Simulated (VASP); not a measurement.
Data:

```yaml
crystal:
  lattice:
    - [0.00000, 3.28858, 3.28858]
    - [3.28858, 0.00000, 3.28858]
    - [3.28858, 3.28858, 0.00000]
  atoms:
    - { symbol: Hg, position: [0.00000, 0.00000, 0.00000] }
    - { symbol: Te, position: [0.25000, 0.25000, 0.25000] }
```

All values below come from r2SCAN meta-GGA, VASP's PBE PAW potentials (set 64) (plane waves; VASP). Numerical set-up: 520 eV cut-off, 11×11×11 Γ-centred mesh, tetrahedra with Blöchl corrections, potentials Hg Te.

The job: HgTe (zinc blende), 2 atoms, r2SCAN, static run, 520 eV, 11×11×11 Γ-centred mesh. Roughly how much core time does it take on a busy server core?

About 6 core-minutes (one run on a shared machine, a rough figure). It had 56 irreducible k-points, 13 bands, up to 1930 plane waves and 22 electronic steps.

The compound is HgTe in the zinc blende structure. It was relaxed first, which changed the volume by +6 %.
